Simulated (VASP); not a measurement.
These are r2SCAN meta-GGA, VASP's PBE PAW potentials (set 64) (plane waves; VASP 6.6.1) values and carry that method's errors.

VASP input:

### POSCAR
```
ICl3
15.8738380
  0.3501062380  -0.0035667265  -0.0011864836
  0.0544512044   0.3629511095   0.0003715064
  0.1011213528   0.1512275305   0.5000000011
I Cl
2 6
Cartesian
  0.0822137545   0.0275991365   0.0921468492
  0.4234650407   0.4830127771   0.4070381748
  0.3575885235   0.2768716890   0.0675782971
  0.1480902717   0.2337402246   0.4316067268
  0.1602280010   0.3346557153   0.2288409589
  0.3454507942   0.1759561982   0.2703440650
  0.3112566772   0.3837271166   0.3973754683
  0.1944221180   0.1268847969   0.1018095556
```

KPOINTS:
```
K-points
0
Gamma
5 5 4
0 0 0
```

INCAR:
```
SYSTEM = ICl3
PREC = Accurate; ENCUT = 400; LREAL = F
LASPH = T; NBANDS = 99
EDIFF = 1E-7; NELM = 100; ALGO = Normal
LMAXMIX = 4; LMIXTAU = T
ISMEAR = 0; SIGMA = 0.01
METAGGA = R2SCAN
LWAVE = F; LCHARG = F; NEDOS = 1001
LOPTICS = T; LPEAD = T; CSHIFT = 0.1
```

POTCAR, in this order: I Cl (PBE.64 set). Program: vasp_std.

The resulting files:

OUTCAR:
```
 ion  position               nearest neighbor table
   1  0.181  0.001  0.185-   5 2.37   8 2.38   3 2.72   4 2.75
   2  0.819  0.999  0.815-   6 2.37   7 2.38   4 2.72   3 2.75
   3  0.871  0.714  0.137-   1 2.72   2 2.75
   4  0.129  0.286  0.863-   2 2.72   1 2.75
   5  0.211  0.733  0.458-   1 2.37
   6  0.789  0.267  0.542-   2 2.37
   7  0.546  0.731  0.796-   2 2.38
   8  0.454  0.269  0.204-   1 2.38
  LATTYP: Found a triclinic cell.
 ALAT       =     5.5578500065
 B/A-ratio  =     2.9612661105
 C/A-ratio  =     1.3449514071
 COS(alpha) =     0.0042794494
 COS(beta)  =     0.6357508227
 COS(gamma) =     0.6788765628
 Subroutine PRICEL returns:
 Original cell was already a primitive cell.
 Subroutine GETGRP returns: Found  2 space group operations
The static configuration has the point symmetry S_2 .
The dynamic configuration has the point symmetry S_2 .
 Subroutine INISYM returns: Found  2 space group operations
 Subroutine IBZKPT returns following result:
 Found     51 irreducible k-points:

 Following reciprocal coordinates:
            Coordinates               Weight
  0.000000  0.000000  0.000000      1.000000
  0.200000  0.000000  0.000000      2.000000
  0.400000 -0.000000  0.000000      2.000000
  0.000000  0.200000  0.000000      2.000000
  0.200000  0.200000  0.000000      2.000000
  0.400000  0.200000  0.000000      2.000000
 -0.400000  0.200000  0.000000      2.000000
 -0.200000  0.200000  0.000000      2.000000
  0.000000  0.400000  0.000000      2.000000
  0.200000  0.400000  0.000000      2.000000
  0.400000  0.400000  0.000000      2.000000
 -0.400000  0.400000 -0.000000      2.000000
 -0.200000  0.400000  0.000000      2.000000
...
```

**OSZICAR**
```
       N       E                     dE             d eps       ncg     rms          rms(c)
DAV:   1     0.206374780303E+03    0.20637E+03   -0.17443E+04 10098   0.392E+02
DAV:   2    -0.844457187843E+02   -0.29082E+03   -0.27460E+03 12544   0.111E+02
DAV:   3    -0.103670757018E+03   -0.19225E+02   -0.18971E+02 12244   0.289E+01
DAV:   4    -0.103881773631E+03   -0.21102E+00   -0.21095E+00 12156   0.319E+00
DAV:   5    -0.103885804474E+03   -0.40308E-02   -0.40308E-02 12180   0.436E-01    0.198E+01
DAV:   6    -0.952573537828E+02    0.86285E+01   -0.16937E+00 11745   0.471E+00    0.143E+01
DAV:   7    -0.830282678100E+02    0.12229E+02   -0.27055E+00 11756   0.383E+00    0.648E+00
DAV:   8    -0.880764491962E+02   -0.50482E+01   -0.18843E+00 10377   0.342E+00    0.600E+00
DAV:   9    -0.873694076852E+02    0.70704E+00   -0.18829E-01 11041   0.116E+00    0.354E+00
DAV:  10    -0.878540553528E+02   -0.48465E+00   -0.88763E-02 10434   0.870E-01    0.231E+00
DAV:  11    -0.875172096389E+02    0.33685E+00   -0.74594E-02 10605   0.849E-01    0.532E-01
DAV:  12    -0.875517743483E+02   -0.34565E-01   -0.17968E-02 10468   0.466E-01    0.320E-01
DAV:  13    -0.875577822014E+02   -0.60079E-02   -0.19585E-03 11556   0.132E-01    0.136E-01
DAV:  14    -0.875591879753E+02   -0.14058E-02   -0.10196E-03 10608   0.103E-01    0.288E-01
DAV:  15    -0.875590515836E+02    0.13639E-03   -0.70346E-04 10996   0.823E-02    0.129E-01
DAV:  16    -0.875598134498E+02   -0.76187E-03   -0.13551E-04 10760   0.332E-02    0.399E-02
DAV:  17    -0.875598544111E+02   -0.40961E-04   -0.49937E-05 10892   0.215E-02    0.103E-02
DAV:  18    -0.875598998329E+02   -0.45422E-04   -0.86052E-06 10957   0.102E-02    0.501E-03
DAV:  19    -0.875598868369E+02    0.12996E-04   -0.25346E-06 10836   0.526E-03    0.256E-03
DAV:  20    -0.875599009282E+02   -0.14091E-04   -0.30928E-06 10501   0.623E-03    0.235E-03
DAV:  21    -0.875599012718E+02   -0.34365E-06   -0.10444E-07 11468   0.921E-04    0.448E-04
DAV:  22    -0.875599013633E+02   -0.91455E-07   -0.28211E-08  9329   0.504E-04
   1 F= -.87559901E+02 E0= -.87559901E+02  d E =-.405671E-25
 imaginary and real dielectric function
```

**OUTCAR**
```
------------------------ aborting loop because EDIFF is reached ----------------------------------------
  FORCE on cell =-STRESS in cart. coord.  units (eV):
  Direction    XX          YY          ZZ          XY          YZ          ZX
  --------------------------------------------------------------------------------------
  Total       -0.0501044     -0.0532040     -0.0402017     -0.0042640     -0.0072463      0.0053651
  in kB       -0.3153289     -0.3348360     -0.2530072     -0.0268351     -0.0456042      0.0337649
  external PRESSURE =      -0.3010573 kB  Pullay stress =       0.0000000 kB
  volume of cell :      254.58
      direct lattice vectors                 reciprocal lattice vectors
     5.557529705 -0.056617638 -0.018834048     0.179566421 -0.026910346 -0.028176828
     0.864349598  5.761427114  0.005897233     0.001587552  0.173383943 -0.052761922
     1.605183973  2.400561321  7.936919017     0.000424926 -0.000192684  0.125965814
 POSITION                                       TOTAL-FORCE (eV/Angst)
 -----------------------------------------------------------------------------------
      1.30505      0.43810      1.46272        -0.000073      0.006958      0.002686
      6.72202      7.66727      6.46126         0.000073     -0.006958     -0.002686
      5.67630      4.39502      1.07273         0.007339      0.010169     -0.014265
      2.35076      3.71035      6.85126        -0.007339     -0.010169      0.014265
      2.54343      5.31227      3.63258        -0.003558     -0.009056     -0.006098
      5.48363      2.79310      4.29140         0.003558      0.009056      0.006098
      4.94084      6.09122      6.30787         0.009656     -0.001534      0.009406
      3.08623      2.01415      1.61611        -0.009656      0.001534     -0.009406
 -----------------------------------------------------------------------------------
    total drift:                                0.000000      0.000000     -0.000000
  FREE ENERGIE OF THE ION-ELECTRON SYSTEM (eV)
  ---------------------------------------------------
  free  energy   TOTEN  =       -87.5599013633 eV

  energy  without entropy=      -87.5599013633  energy(sigma->0) =      -87.55990136

 plasma frequency squared (from intraband transitions) (eV^2)
  --------------------------------------------------------------------------------------
       0.000       0.000       0.000
       0.000       0.000       0.000
       0.000       0.000       0.000

 plasma frequency squared (from interband transitions, int dw w eps(2)(w)) (eV^2)
  --------------------------------------------------------------------------------------
     269.349       0.000       3.255      -0.001       1.602       0.001
       3.255       0.001     269.208       0.000      -2.080      -0.001
       1.602      -0.001      -2.080       0.001     271.402       0.000
```
(Selected blocks of OUTCAR.)

### OUTCAR
```
 val. band max:        0.4144204603   @ k =   0.4000  -0.0000   0.5000

 cond. band min:       2.3961549760   @ k =  -0.2000  -0.4000   0.2500


 Fermi energy:         0.4846894304

 k-point     1 :       0.0000    0.0000    0.0000
  band No.  band energies     occupation
      1     -16.2073      2.00000
      2     -15.8337      2.00000
      3     -14.5511      2.00000
      4     -14.5111      2.00000
      5     -14.3512      2.00000
      6     -14.1051      2.00000
      7     -11.8834      2.00000
      8     -11.5740      2.00000
      9      -5.0878      2.00000
     10      -4.8258      2.00000
     11      -4.7094      2.00000
     12      -4.5987      2.00000
     13      -3.1838      2.00000
     14      -2.4469      2.00000
     15      -2.4367      2.00000
     16      -2.3455      2.00000
     17      -2.1178      2.00000
     18      -1.9472      2.00000
     19      -1.7646      2.00000
     20      -1.4921      2.00000
     21      -1.3948      2.00000
     22      -1.2143      2.00000
     23      -1.1812      2.00000
     24      -1.1266      2.00000
     25      -1.0384      2.00000
     26      -0.9438      2.00000
     27      -0.2180      2.00000
     28      -0.0941      2.00000
     29       2.9279      0.00000
     30       3.3301      0.00000
     31       3.4418      0.00000
     32       3.6085      0.00000
     33       6.9351      0.00000
     34       8.3190      0.00000
     35       8.5636      0.00000
     36       8.8043      0.00000
     37       9.2023      0.00000
     38       9.4054      0.00000
     39       9.7388      0.00000
     40      10.3907      0.00000
     41      10.5107      0.00000
     42      10.6153      0.00000
     43      10.8333      0.00000
     44      10.8384      0.00000
     45      11.2748      0.00000
     46      11.4078      0.00000
     47      11.7645      0.00000
     48      11.8914      0.00000
     49      12.2398      0.00000
     50      12.5408      0.00000
     51      13.0896      0.00000
...
```

The dielectric response may not be converged in the k-mesh; for small gaps it tends to come out too large. Unless said otherwise, spin-orbit coupling is left out, though it shifts the bands of the heavy elements here.

The structure comes from a measured ICl3 entry of the Crystallography Open Database, whose conditions weren't checked. It was relaxed first.
